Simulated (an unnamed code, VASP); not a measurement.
# GaN (honeycomb GaN, 2 layers, AB stacking): VASP beside the unnamed code

Aim: how closely do two programs agree when they are given the same cell, functional and k mesh? Of the first pair: The structure shown is the start of the unnamed-code relaxation below; VASP solves that cell, so the two are compared at the walk's first step.

Program: the unnamed code. Level of theory: plane waves, with VASP 6.6.1 beside it; PBE with D3(BJ). Results are calculated unless marked as measured.

## Step 1: The structure

The cell holds 4 atoms: 2 N and 2 Ga. Cell: a = 3.210 Å, b = 3.210 Å, c = 25.300 Å, α = 90.0°, β = 90.0°, γ = 120.0°. Vacuum lies along c.

## Step 2: unnamed code: relaxation, PBE with D3(BJ)

The unnamed code runs on its default PAW (the set named soft_2) files.

The two programs are compared at the cell with which this relaxation starts, whose forces are those of its first step.

The input, input.yaml:

```yaml
crystal:
  lattice:
    - [3.21, 0.0, 0.0]
    - [-1.605, 2.7799415461, 0.0]
    - [0.0, 0.0, 25.3]
  atoms:
    - { symbol: "N", position: [0.6666666667, 0.3333333333, 0.4347826087] }
    - { symbol: Ga, position: [0.3333333333, 0.6666666667, 0.4347826087] }
    - { symbol: "N", position: [0.0, 0.0, 0.5652173913] }
    - { symbol: Ga, position: [0.6666666667, 0.3333333333, 0.5652173913] }
kpoints:
  mp_grid: { grid: [12, 12, 1] }
hamiltonian:
  xc: pbe
  dispersion: d3bj
scf:
  occupations: { method: fermi_dirac, width: 0.05 }
  convergence: { dr2_threshold: 1.0e-08 }
efield:
  axis: 3
  dipole_correction: true
  ramp_position: 0.97
  ramp_width: 0.04
relax:
  f_tol: 0.01
  cell: { fix: [c, alpha, beta] }
output:
  write_potential: true
  write_density: true
  volumetric_format: npy
```

On the command line:

```bash
$ dft run input.yaml --threads 4 --pin off --max-ram 8192MiB --backend cpu --events-out ev --progress --plain --runs-dir out
```

Numbers of over 12 decimals in the logs are rounded to 6 here.

What it wrote:

```text
Warning: relax.cell: scf.convergence.dr2_threshold = 1e-8 eV is looser than the 4e-10 eV advised for a relaxation that steers and ends on the stress (1e-10 eV for each atom of the cell: 4). What an SCF threshold leaves in a stress goes as its square root, and in the free energy as the threshold itself, and one threshold admits the most on a small cell: [figures from the program's tests cut] Set scf.convergence.dr2_threshold to 4e-10 eV or tighter. The threshold is an SCF's pass mark: one that does not reach it within its budget of iterations ends unconverged, or closes short of it on a stop that the run arms, and scf.convergence.dr2_threshold's page says what that costs each kind of run
Engine: dft, aarch64-unknown-linux-gnu
Pseudopotentials: kind: paw
Pseudopotential: N, paw, valence charge 5, recommended cutoff 420 eV (normal), N.paw
Pseudopotential: Ga, paw, valence charge 13, recommended cutoff 420 eV (normal), Ga.paw
Functional definition: PBE
  parameter kappa = 0.804
  parameter beta = 0.066725
  exchange = pbe_x(kappa = kappa, mu = beta*pi^2/3)
  correlation = pbe_c(beta = beta)
Crystal: 4 atoms, lattice volume = 225.767 Å³
Basis set: ecut = 420 eV, 4477 PW (Γ), exchange–correlation on 48×48×360 points (8 copies of the dense FFT grid, shifted against one another)
Bands: 22, of which v1, the nominal top of the filled ones, is band 18 counted from 1 (17 counted from 0)
Symmetry: 6 space group operations
Space group: P3m1 (ITA 156), of the structure as read, at distance tolerance 6.1e-5 Å
k-points: 19 of 144 (time reversal used)
Non-local potential: N, projectors of the file, l = 0: 2, l = 1: 2, l = 2: 1
Non-local potential: Ga, projectors of the file, l = 0: 2, l = 1: 2, l = 2: 3, l = 3: 1
PAW form: soft (Blöchl's): semilocal exchange-correlation on the pseudo side does not see the compensation charge
PAW one-centre angular grid: N, 110 points (default); XC on 64 Gauss nodes
PAW one-centre angular grid: Ga, 590 points (default); XC on 64 Gauss nodes
Initial density: superposition of atomic densities (neutral atoms: chi_scale 0, normalization atom), corrected by the library's trained network
Initial wavefunctions: pseudopotential atomic-orbital guess
Functional: x = pbe(κ = 0.804, μ = 0.219515), c = pbe(β = 0.066725)
SCF iter   1: F=—  HF=-8334.998626 eV  |F-HF|=—  |Δ(HF+E_count)|=         —  Δρ=2.21e-3  dr2=3.07e-2  ethr=1.77e-3  p=-0.007 e·Å  D=-5.82e-3 V/Å  ΔV_dip=0.15 eV  dr2_dipole=3.01e-4  V_vac-E_F(+/−)=3.93/3.79 eV  ⟨swp⟩=6.5  Hψ=2072  notcnv=0
efield: sawtooth ramp at fractional position 0.9700 (set: `efield.ramp_position`, or a place that a band, a saddle search or an elastic batch's reference lends), width 0.0400; the density the first Hamiltonian is built on has a dipole p = -0.007 e·Å; the dipole correction subtracts the counter field D = -5.82e-3 V/Å, which shifts the + side's vacuum level by +0.15 eV against the − side's; the planar-averaged density in the ramp window peaks in size at 1.4e-5 e/Å³
preconditioner: auto → none  [insulator: Δε(μ)=1.762 eV  Ē_g=14.960 eV  σ=0.050 eV  W_gap=1.00  n_scr=16 (ndim 8)  ℏωp=14.8 eV  f_vac=0.718  D(μ)=0.00/eV (n_scr^D=0)  ε∞_Penn≈2.0]
SCF iter   2: F=—  HF=-8334.995227 eV  |F-HF|=—  |Δ(HF+E_count)|=   3.40e-3  Δρ=1.72e-3  dr2=1.51e-2  ethr=8.53e-5  p=-0.021 e·Å  D=-1.68e-2 V/Å  ΔV_dip=0.43 eV  dr2_dipole=2.24e-4  V_vac-E_F(+/−)=4.50/4.08 eV  ⟨swp⟩=3.0  Hψ=1022  notcnv=0
SCF iter   3: F=—  HF=-8334.991667 eV  |F-HF|=—  |Δ(HF+E_count)|=   3.56e-3  Δρ=4.93e-4  dr2=4.56e-4  ethr=4.18e-5  p=-0.014 e·Å  D=-1.13e-2 V/Å  ΔV_dip=0.29 eV  dr2_dipole=1.33e-5  V_vac-E_F(+/−)=4.33/4.04 eV  ⟨swp⟩=2.1  Hψ=619  notcnv=0
SCF iter   4: F=—  HF=-8334.992038 eV  |F-HF|=—  |Δ(HF+E_count)|=   3.71e-4  Δρ=2.63e-4  dr2=4.60e-4  ethr=1.27e-6  p=-0.019 e·Å  D=-1.55e-2 V/Å  ΔV_dip=0.39 eV  dr2_dipole=7.35e-5  V_vac-E_F(+/−)=4.43/4.04 eV  ⟨swp⟩=2.2  Hψ=776  notcnv=0
SCF iter   5: F=—  HF=-8334.991943 eV  |F-HF|=—  |Δ(HF+E_count)|=   9.51e-5  Δρ=5.40e-5  dr2=6.32e-6  ethr=1.27e-6  p=-0.016 e·Å  D=-1.28e-2 V/Å  ΔV_dip=0.32 eV  dr2_dipole=3.29e-7  V_vac-E_F(+/−)=4.42/4.10 eV  ⟨swp⟩=2.1  Hψ=544  notcnv=0
SCF iter   6: F=—  HF=-8334.991918 eV  |F-HF|=—  |Δ(HF+E_count)|=   2.51e-5  Δρ=3.33e-5  dr2=3.48e-6  ethr=1.76e-8  p=-0.016 e·Å  D=-1.31e-2 V/Å  ΔV_dip=0.33 eV  dr2_dipole=1.01e-7  V_vac-E_F(+/−)=4.43/4.09 eV  ⟨swp⟩=2.0  Hψ=761  notcnv=0
SCF iter   7: F=—  HF=-8334.991919 eV  |F-HF|=—  |Δ(HF+E_count)|=   5.89e-7  Δρ=7.31e-6  dr2=1.20e-7  ethr=9.68e-9  p=-0.016 e·Å  D=-1.30e-2 V/Å  ΔV_dip=0.33 eV  dr2_dipole=5.09e-10  V_vac-E_F(+/−)=4.43/4.10 eV  ⟨swp⟩=2.4  Hψ=728  notcnv=0
[...]
SCF iter   7: F=-8335.005504 eV  HF=-8335.005504 eV  |F-HF|=3.09e-9  |Δ(HF+E_count)|=   1.21e-8  Δρ=1.84e-6  dr2=6.85e-9  ethr=2.78e-11  p=-0.031 e·Å  D=-2.46e-2 V/Å  ΔV_dip=0.62 eV  dr2_dipole=2.03e-10  V_vac-E_F(+/−)=4.60/3.98 eV  ⟨swp⟩=9.0  Hψ=2955  notcnv=0
SCF 6 converged in 7 iterations: F = -8335.005504 eV  dr2 = 6.85e-9
relax step   6: F+E_penalty+E_count = -8335.00550390 eV  Δ(F+E_penalty+E_count) = +4.525e-5 eV  max|allowed force component| = 1.430e-3 eV/Å  Δτ_max = 0.0048 Å  P = -0.002 GPa  Ω = 225.986 Å³  energy of the carried Pulay correction = -1.316e-4 eV  fix = [c, alpha, beta]  reactions: c -0.013 GPa  (7 SCF iters, accepted)
Initial wavefunctions: pseudopotential atomic-orbital guess (no wavefunctions were taken with the density)
iter 1 solved again at ethr=5.07e-8 eV; its pass at ethr=3.10e-3 eV (dr2=1.83e-5 eV) is discarded
SCF iter   1: F=—  HF=-8335.004581 eV  |F-HF|=—  |Δ(HF+E_count)|=         —  Δρ=5.77e-5  dr2=1.63e-7  ethr=5.07e-8  p=-0.031 e·Å  D=-2.46e-2 V/Å  ΔV_dip=0.62 eV  dr2_dipole=2.67e-10  V_vac-E_F(+/−)=4.60/3.98 eV  ⟨swp⟩=4.3  Hψ=3701  notcnv=0
efield: sawtooth ramp at fractional position 0.9700 (set: `efield.ramp_position`, or a place that a band, a saddle search or an elastic batch's reference lends), width 0.0400; the density the first Hamiltonian is built on has a dipole p = -0.031 e·Å; the dipole correction subtracts the counter field D = -2.46e-2 V/Å, which shifts the + side's vacuum level by +0.62 eV against the − side's; the planar-averaged density in the ramp window peaks in size at 9.3e-6 e/Å³
preconditioner: auto → none  [insulator: Δε(μ)=1.682 eV  Ē_g=15.064 eV  σ=0.050 eV  W_gap=1.00  n_scr=16 (ndim 8)  ℏωp=14.8 eV  f_vac=0.727  D(μ)=0.00/eV (n_scr^D=0)  ε∞_Penn≈2.0]
SCF iter   2: F=—  HF=-8335.005223 eV  |F-HF|=—  |Δ(HF+E_count)|=   6.42e-4  Δρ=2.89e-5  dr2=4.20e-8  ethr=4.52e-10  p=-0.031 e·Å  D=-2.46e-2 V/Å  ΔV_dip=0.62 eV  dr2_dipole=2.19e-10  V_vac-E_F(+/−)=4.60/3.98 eV  ⟨swp⟩=2.6  Hψ=764  notcnv=0
SCF iter   3: F=—  HF=-8335.005602 eV  |F-HF|=—  |Δ(HF+E_count)|=   3.79e-4  Δρ=3.04e-6  dr2=2.31e-8  ethr=1.17e-10  p=-0.031 e·Å  D=-2.46e-2 V/Å  ΔV_dip=0.62 eV  dr2_dipole=3.78e-9  V_vac-E_F(+/−)=4.60/3.98 eV  ⟨swp⟩=3.1  Hψ=800  notcnv=0
SCF iter   4: F=-8335.005614 eV  HF=-8335.005614 eV  |F-HF|=3.54e-7  |Δ(HF+E_count)|=   1.17e-5  Δρ=4.50e-7  dr2=1.63e-9  ethr=2.78e-11  p=-0.031 e·Å  D=-2.46e-2 V/Å  ΔV_dip=0.62 eV  dr2_dipole=2.87e-10  V_vac-E_F(+/−)=4.60/3.98 eV  ⟨swp⟩=10.4  Hψ=3447  notcnv=0
SCF 7 converged in 4 iterations: F = -8335.005614 eV  dr2 = 1.63e-9
relax step   7: F+E_penalty+E_count = -8335.00561435 eV  Δ(F+E_penalty+E_count) = -1.105e-4 eV  max|allowed force component| = 1.434e-3 eV/Å  Δτ_max = 0.0000 Å  P = -0.003 GPa  Ω = 225.986 Å³  fix = [c, alpha, beta]  reactions: c -0.006 GPa  stress off target by 1.63e-3 GPa on what of the cell is left free  SCF on the basis re-selected at this cell (its energy is not comparable with the rows above)  (4 SCF iters)
basis re-selected at this cell: Δ(F+E_penalty+E_count) = -1.105e-4 eV, ΔP = -0.001 GPa vs the last step (what re-selecting the basis moved, of the pressure what is left beyond the Pulay correction that the steps carried, after the strain that the cell walked since its last selection, with what the two solves' SCF thresholds leave and, on support functions, any second-order correction that the steps lacked; it is no m [...]
WARN: The output density's exchange-correlation potential varies sharply where the density is thin. Do not read a vacuum level from v_tot or v_xc, or from such a field of the output density. On a cell that repeats whose density bears no net charge and no dipole along the vacuum's axis use v_es (v_loc + v_h of the components); under efield.dipole_correction with no amplitude use v_es + v_field, which holds any externa [...]
SCF converged after 4 iterations
Free energy (F): -8335.005614 eV
Harris-Foulkes:  -8335.005614 eV  (|F-HF|=3.54e-7)
Internal energy: -8335.005614 eV  (E = F + TS)
E sigma→0 (E₀):  -8335.005614 eV
Fermi energy:    -1.305090 eV
Dipole field:    D = -0.024626 V/Å  (p = -0.030755 e·Å, saw-weighted, corrected)
Work function:   Φ+ = 4.6029 eV   Φ− = 3.9799 eV
Levels:          The Fermi level and band energies are counted from a zero that moves with the ramp; work functions are not
--- Per-component energies (eV) ---
  E_band       = -435.241376
  E_kinetic    = 489.928222
  E_local      = -38430.825423  (includes V_loc(G=0)·N_el)
  E_nonlocal   = 946.131499
  E_hartree    = 18846.734762
  E_xc         = -255.850118
  E_vxc        = -265.551595  (∫ρ·V_xc dr)
  E_paw        = -4237.135277  (= ΣΔE_a)
  E_vpaw       = -868.620192  (= ΣTr[D̂ρ^β])
  E_aug_tail   = -0.000094  (compensation charges beyond the density's cutoff)
  E_efield     = 0.000379  (sawtooth field / dipole correction)
  E_vefield    = 0.222717  (∫n·V_field dr)
  E_ewald      = 14306.575934
  E_disp       = -0.565498  (pairwise vdW)
  E_smearing   = -0.000000  (= −TS)
  E_closure    = 0.000000  (closes the sum)
  Σ components = -8335.005614   (vs F -8335.005614, Δ=0.00e0)
--- Forces (eV/Å), atoms counted from 1 ---
  atom   1  N      0.00000000    -0.00000000     0.00086786
  atom   2  Ga     0.00000000     0.00000000     0.00144149
  atom   3  N     -0.00000000    -0.00000000    -0.00091510
  atom   4  Ga     0.00000000     0.00000000    -0.00136306
  max |Σ_I F_I| component: 3.12e-5 eV/Å
--- Stress (GPa, compression-positive) ---
       -0.001634       0.000000       0.000000
        0.000000      -0.001634       0.000000
        0.000000       0.000000      -0.005771
  P = ⅓ Tr σ = -0.0030 GPa (-0.030 kbar)
--- Band table (eV; the first three rows and the last of 19) ---
  k-point 0: bands = [... 14 lower, -2.9844, -2.9844, -2.4449, -2.4449, -0.5146, 0.8729, 2.3530, 2.9501]
  k-point 1: bands = [... 14 lower, -3.5200, -3.1278, -3.0324, -2.5856, -0.0118, 1.2585, 2.5100, 3.1033]
  k-point 2: bands = [... 14 lower, -4.2802, -3.5183, -3.4973, -2.9489, 0.8210, 1.9106, 2.9194, 3.4932]
  k-point 18: bands = [... 14 lower, -6.9328, -6.4174, -2.8330, -2.1972, 2.1414, 3.1508, 4.5603, 5.3755]
--- Relaxed structure (6 steps of the walk, 5 accepted, 1 SCFs on fresh bases) ---
  F+E_penalty+E_count = -8335.00561435 eV   max|allowed force component| = 1.434e-3 eV/Å   (the final SCF, on the basis selected at the relaxed cell)
  cell:  # Å, volume = 225.9857 Å³
    - [3.211552, 1.148638307104692e-19, 0]
    - [-1.605776, 2.781286, 0]
    - [0, 0, 25.3]
  atoms:
    - { symbol: N, position: [0.666667, 0.333333, 0.439236] }
    - { symbol: Ga, position: [0.333333, 0.666667, 0.439753] }
    - { symbol: N, position: [-2.312964634743448e-17, -1.8503717076008893e-17, 0.561232] }
    - { symbol: Ga, position: [0.666667, 0.333333, 0.559778] }
```

Run time: 14 s. Hardware: 4 threads of Arm Neoverse V2, shared host; peak memory 0.51 GiB.

The column dr2 measures how far the density is from self-consistency, as an energy; F and HF (Harris–Foulkes) agree once it is small.

## Step 3: VASP: single point, PBE with D3(BJ), start cell, pair 1

The same cell, functional, mesh and smearing now go to VASP, with its own data sets.

Lines of VASP's logs that name or quote its potential files are left out.

The input, INCAR:

```
SYSTEM = GaN
PREC = Accurate
ENCUT = 520
EDIFF = 1E-06
NELM = 120
ISMEAR = -1
SIGMA = 0.05
LREAL = .FALSE.
ALGO = Normal
GGA = PE
IVDW = 12
NBANDS = 24
LORBIT = 11
LWAVE = .FALSE.
LCHARG = .FALSE.
ISIF = 2
LDIPOL = .TRUE.
IDIPOL = 3
DIPOL = 0.5 0.5 0.5
LVHAR = .TRUE.
LASPH = .TRUE.
GGA_COMPAT = .FALSE.
EFERMI = MIDGAP
NELMDL = -8
```

The input, POSCAR:

```
GaN
1.0
    3.2100000000      0.0000000000      0.0000000000
   -1.6050000000      2.7799420000      0.0000000000
    0.0000000000      0.0000000000     25.3000000000
N Ga
2 2
Direct
    0.6666666067      0.3333332134      0.4347826087
    0.9999999400      0.9999998801      0.5652173913
    0.3333332734      0.6666665467      0.4347826087
    0.6666666067      0.3333332134      0.5652173913
```

The input, KPOINTS:

```
Automatic mesh
0
Gamma
12 12 1
0 0 0
```

The projector-augmented-wave data sets are N and Ga_d (PBE family, release 64).

On the command line:

```bash
$ mpirun -np 1 vasp_std
```

What it wrote:

```text
[banner, memory and clock lines left out]
running    1 mpi-ranks, on    1 nodes
 distrk:  each k-point on    1 cores,    1 groups
 distr:  one band on    1 cores,    1 groups

 POSCAR found type information on POSCAR N Ga
 POSCAR found :  2 types and       4 ions
 LDA part: xc-table for (Slater+PW92), standard interpolation
 POSCAR, INCAR and KPOINTS ok, starting setup
 FFT: planning ... GRIDC
 FFT: planning ... GRID_SOFT
 FFT: planning ... GRID
 WAVECAR not read
 entering main loop
       N       E                     dE             d eps       ncg     rms          rms(c)
DAV:   1     0.288113002225E+03    0.28811E+03   -0.17106E+04   968   0.152E+03
DAV:   2     0.229191358121E+02   -0.26519E+03   -0.25615E+03  1152   0.360E+02
DAV:   3    -0.257190550586E+02   -0.48638E+02   -0.47822E+02  1136   0.139E+02
DAV:   4    -0.283586495882E+02   -0.26396E+01   -0.26297E+01  1376   0.374E+01
DAV:   5    -0.283984795608E+02   -0.39830E-01   -0.39797E-01  1128   0.423E+00
DAV:   6    -0.283998372725E+02   -0.13577E-02   -0.13577E-02  1440   0.796E-01
DAV:   7    -0.283998530199E+02   -0.15747E-04   -0.15747E-04  1208   0.766E-02
DAV:   8    -0.283998536572E+02   -0.63722E-06   -0.63730E-06  1128   0.150E-02    0.123E+01
DAV:   9    -0.228127795247E+02    0.55871E+01   -0.21247E+01  1720   0.611E+01    0.338E+00
DAV:  10    -0.230490406917E+02   -0.23626E+00   -0.32178E+00  1216   0.123E+01    0.325E+00
DAV:  11    -0.229850901087E+02    0.63951E-01   -0.31522E-01  1512   0.690E+00    0.131E+00
DAV:  12    -0.229478992025E+02    0.37191E-01   -0.10595E-01  1304   0.383E+00    0.446E-01
DAV:  13    -0.229489491936E+02   -0.10500E-02   -0.12087E-02  1144   0.153E+00    0.265E-01
DAV:  14    -0.229441631774E+02    0.47860E-02   -0.10717E-02  1240   0.996E-01    0.191E-01
[...]
DAV:  20    -0.229457647264E+02   -0.15300E-03   -0.55605E-05  1264   0.817E-02    0.112E-02
DAV:  21    -0.229459013220E+02   -0.13660E-03   -0.26278E-05  1008   0.470E-02    0.667E-03
DAV:  22    -0.229459272259E+02   -0.25904E-04   -0.43555E-06  1168   0.200E-02    0.477E-03
DAV:  23    -0.229459375005E+02   -0.10275E-04   -0.70573E-07   776   0.529E-03    0.123E-03
DAV:  24    -0.229459516018E+02   -0.14101E-04   -0.99086E-07   840   0.426E-03    0.355E-04
DAV:  25    -0.229459536393E+02   -0.20376E-05   -0.10729E-07   816   0.277E-03    0.114E-04
DAV:  26    -0.229459551218E+02   -0.14824E-05   -0.79339E-08   760   0.192E-03    0.104E-04
DAV:  27    -0.229459555880E+02   -0.46624E-06   -0.35483E-08   856   0.110E-03
   1 F= -.23488031E+02 E0= -.23488031E+02  d E =-.166119E-08
```

(Part 1 of 2 ends here.)

[Lines on the potential files, build, host, timing and source positions are cut from VASP's logs without a mark.]

[Logs are printed without paths, hosts, clocks, repeated set-up lines and the standing remarks that a program may print on its own settings, such as how far it seeks lower states.]

[Hosts, paths, dates, database ids (printed as entryN), source tags and the programs' standing remarks are cut or masked in the printed files.]

[VASP runs that did not converge can be left out without a line of their own.]
